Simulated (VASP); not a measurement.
Method: optB86b-vdW, VASP's PBE PAW potentials (set 64) (plane waves; VASP 6.6.1).

The input files of a VASP run:

File POSCAR:
```
Tm
1.0
  1.7234364644  -2.9850795879   0.0000000000
  1.7234364644   2.9850795879   0.0000000000
  0.0000000000   0.0000000000   5.3196167226
Tm
2
Cartesian
  1.7234364644   0.9950285194   1.3299041807
  1.7234364644  -0.9950285194   3.9897125420
```

**KPOINTS**
```
Automatic mesh
0
Gamma
12 12 7
0 0 0
```

### INCAR
```
LREAL  =  .FALSE.
SIGMA  =  0.1   ! width (eV)
PARAM2  =  1.0
LASPH  =  .TRUE.   ! aspherical one-centre terms
NSW  =  30
PREC  =  Accurate
PARAM1  =  0.1234
LUSE_VDW  =  .TRUE.
EDIFFG  =  -0.01   ! ionic stop
LWAVE  =  .FALSE.
ISIF  =  4   ! ions and shape, fixed volume
LCHARG  =  .FALSE.
GGA  =  MK
ISMEAR  =  1
EDIFF  =  1E-7
AGGAC  =  0.0
NELM  =  100
ENCUT  =  520   ! plane-wave cut-off (eV)
ALGO  =  Normal
SYSTEM  =  Tm
LMAXMIX  =  6   ! l cut-off of mixed one-centre charges
IBRION  =  2   ! conjugate gradients
```

POTCAR, in this order: Tm_3 (PBE.64 set). Program: vasp_std.

Output

**OUTCAR**
```
 ion  position               nearest neighbor table
   1  0.333  0.667  0.250-   2 3.32   2 3.32   2 3.32   2 3.32   2 3.32   2 3.32
   2  0.667  0.333  0.750-   1 3.32   1 3.32   1 3.32   1 3.32   1 3.32   1 3.32
  LATTYP: Found a hexagonal cell.
 ALAT       =     3.4468729876
 C/A-ratio  =     1.5433167226
 Subroutine PRICEL returns:
 Original cell was already a primitive cell.
 Subroutine GETGRP returns: Found 24 space group operations
The static configuration has the point symmetry D_3d.
 The point group associated with its full space group is D_6h.
The dynamic configuration has the point symmetry D_3d.
 Subroutine INISYM returns: Found 24 space group operations
 Subroutine IBZKPT returns following result:
 Found     76 irreducible k-points:

 Following reciprocal coordinates:
            Coordinates               Weight
  0.000000  0.000000  0.000000      1.000000
  0.083333  0.000000  0.000000      6.000000
  0.166667  0.000000  0.000000      6.000000
  0.250000 -0.000000  0.000000      6.000000
  0.333333  0.000000  0.000000      6.000000
  0.416667 -0.000000  0.000000      6.000000
  0.500000 -0.000000  0.000000      3.000000
...
```

OSZICAR:
```
       N       E                     dE             d eps       ncg     rms          rms(c)
DAV:   1     0.722112474226E+02    0.72211E+02   -0.84547E+03  1992   0.133E+03
DAV:   2     0.686865764814E+00   -0.71524E+02   -0.70425E+02  2043   0.403E+02
DAV:   3    -0.381749250477E+01   -0.45044E+01   -0.42203E+01  3251   0.633E+01
DAV:   4    -0.394231787416E+01   -0.12483E+00   -0.11763E+00  3179   0.855E+00
DAV:   5    -0.394382959274E+01   -0.15117E-02   -0.15079E-02  2726   0.749E-01    0.255E+01
DAV:   6    -0.396351387688E+01   -0.19684E-01   -0.25068E-02  3141   0.192E+00    0.152E+01
DAV:   7    -0.398594351343E+01   -0.22430E-01   -0.47543E-02  3031   0.265E+00    0.388E-01
DAV:   8    -0.398592372888E+01    0.19785E-04   -0.26667E-03  2586   0.471E-01    0.756E-02
DAV:   9    -0.398595806552E+01   -0.34337E-04   -0.19130E-04  3182   0.145E-01    0.267E-02
DAV:  10    -0.398595661932E+01    0.14462E-05   -0.25970E-05  2859   0.479E-02    0.391E-02
DAV:  11    -0.398595697983E+01   -0.36052E-06   -0.34282E-06  2538   0.176E-02    0.162E-03
DAV:  12    -0.398595720431E+01   -0.22448E-06   -0.24500E-07  1814   0.549E-03    0.897E-04
DAV:  13    -0.398595720278E+01    0.15314E-08   -0.38683E-08  1493   0.333E-03
   1 F= -.39859572E+01 E0= -.39849362E+01  d E =-.398596E+01
       N       E                     dE             d eps       ncg     rms          rms(c)
DAV:   1    -0.398843271761E+01   -0.24755E-02   -0.77800E-02  2096   0.222E+00    0.205E-01
DAV:   2    -0.398739184682E+01    0.10409E-02   -0.29467E-03  2932   0.725E-01    0.136E-01
DAV:   3    -0.398683142764E+01    0.56042E-03   -0.61849E-04  3073   0.240E-01    0.720E-02
DAV:   4    -0.398683481300E+01   -0.33854E-05   -0.88607E-05  2784   0.774E-02    0.293E-02
DAV:   5    -0.398683421950E+01    0.59350E-06   -0.33265E-06  3217   0.201E-02    0.132E-03
DAV:   6    -0.398683416973E+01    0.49770E-07   -0.24076E-07  1639   0.433E-03
   2 F= -.39868342E+01 E0= -.39859899E+01  d E =-.876967E-03
       N       E                     dE             d eps       ncg     rms          rms(c)
DAV:   1    -0.398856770556E+01   -0.17335E-02   -0.70351E-02  2091   0.211E+00    0.196E-01
DAV:   2    -0.398761406356E+01    0.95364E-03   -0.26734E-03  2937   0.688E-01    0.131E-01
DAV:   3    -0.398710161984E+01    0.51244E-03   -0.56748E-04  3057   0.229E-01    0.691E-02
DAV:   4    -0.398710470328E+01   -0.30834E-05   -0.80861E-05  2793   0.740E-02    0.282E-02
DAV:   5    -0.398710413361E+01    0.56967E-06   -0.30016E-06  3243   0.190E-02    0.124E-03
DAV:   6    -0.398710408801E+01    0.45601E-07   -0.20898E-07  1495   0.405E-03
   3 F= -.39871041E+01 E0= -.39864872E+01  d E =-.114689E-02
```

File OUTCAR:
```
------------------------ aborting loop because EDIFF is reached ----------------------------------------
  FORCE on cell =-STRESS in cart. coord.  units (eV):
  Direction    XX          YY          ZZ          XY          YZ          ZX
  --------------------------------------------------------------------------------------
  Total        1.1903208      1.1903208      1.1873550      0.0000000     -0.0000000      0.0000000
  in kB       34.8428010     34.8428028     34.7559887      0.0000000     -0.0000000      0.0000000
  external PRESSURE =      34.8138642 kB  Pullay stress =       0.0000000 kB
  volume of cell :       54.73
      direct lattice vectors                 reciprocal lattice vectors
     1.716148281 -2.972456091  0.000000000     0.291350116 -0.168211063  0.000000000
     1.716148281  2.972456091 -0.000000000     0.291350116  0.168211063 -0.000000000
     0.000000000  0.000000000  5.364895628     0.000000000  0.000000000  0.186396916
 POSITION                                       TOTAL-FORCE (eV/Angst)
 -----------------------------------------------------------------------------------
      1.71615      0.99082      1.34122         0.000000      0.000000      0.000000
      1.71615     -0.99082      4.02367        -0.000000     -0.000000      0.000000
 -----------------------------------------------------------------------------------
    total drift:                               -0.000000      0.000064     -0.000012
  FREE ENERGIE OF THE ION-ELECTRON SYSTEM (eV)
  ---------------------------------------------------
  free  energy   TOTEN  =        -3.9871040880 eV

  energy  without entropy=       -3.9852534864  energy(sigma->0) =       -3.98648722

 reached required accuracy - stopping structural energy minimisation
```
(Selected blocks of OUTCAR.)

CONTCAR:
```
Tm
   1.00000000000000
     1.7161482808178494   -2.9724560905245214    0.0000000000000000
     1.7161482808178494    2.9724560905245214   -0.0000000000000000
     0.0000000000000000    0.0000000000000000    5.3648956277451196
  Tm
     2
Direct
     0.3333330000000032    0.6666669999999968    0.2500000000000000
     0.6666669999999968    0.3333330000000032    0.7500000000000000
```

**OUTCAR**
```
 val. band max:        3.2770355849   @ k =   0.4167  -0.0000   0.1429

 cond. band min:       3.2939627927   @ k =   0.1667   0.1667   0.0000


 Fermi energy:         3.2770821278

 k-point     1 :       0.0000    0.0000    0.0000
  band No.  band energies     occupation
      1     -22.2858      2.00000
      2     -21.6227      2.00000
      3     -21.6227      2.00000
      4     -21.4961      2.00000
      5     -21.4961      2.00000
      6     -21.4450      2.00000
      7      -2.6136      2.00000
      8       0.7912      2.00000
      9       4.6023     -0.00000
     10       5.3772      0.00000
     11       5.3772      0.00000
     12       5.8357      0.00000
     13       6.1950      0.00000

 k-point     2 :       0.0833    0.0000    0.0000
  band No.  band energies     occupation
      1     -22.2686      2.00000
      2     -21.6578      2.00000
      3     -21.6347      2.00000
      4     -21.5334      2.00000
      5     -21.5004      2.00000
      6     -21.4533      2.00000
      7      -2.4278      2.00000
      8       0.9738      2.00000
      9       4.3914     -0.00000
     10       4.9228     -0.00000
     11       5.5536      0.00000
     12       5.9563      0.00000
     13       6.1746      0.00000

 k-point     3 :       0.1667    0.0000    0.0000
  band No.  band energies     occupation
      1     -22.2195      2.00000
      2     -21.7537      2.00000
      3     -21.6664      2.00000
      4     -21.6324      2.00000
      5     -21.5132      2.00000
      6     -21.4782      2.00000
      7      -1.8971      2.00000
      8       1.4633      2.00000
      9       3.8647     -0.00000
     10       4.2354     -0.00000
     11       5.4489      0.00000
     12       6.0341      0.00000
     13       6.0742      0.00000

 k-point     4 :       0.2500   -0.0000    0.0000
  band No.  band energies     occupation
      1     -22.1450      2.00000
      2     -21.8850      2.00000
      3     -21.7610      2.00000
...
```

The 4f electrons are frozen in the core of the lanthanide potential, so 4f levels and their magnetism are missing. The result is a metal with partly filled bands: the "val. band max" and "cond. band min" lines don't mark a gap.

The compound is Tm in the hcp structure. This cell is one point of a volume scan, at 0.94 of the reference volume. Symmetry was kept, so distortions that lower it aren't found.
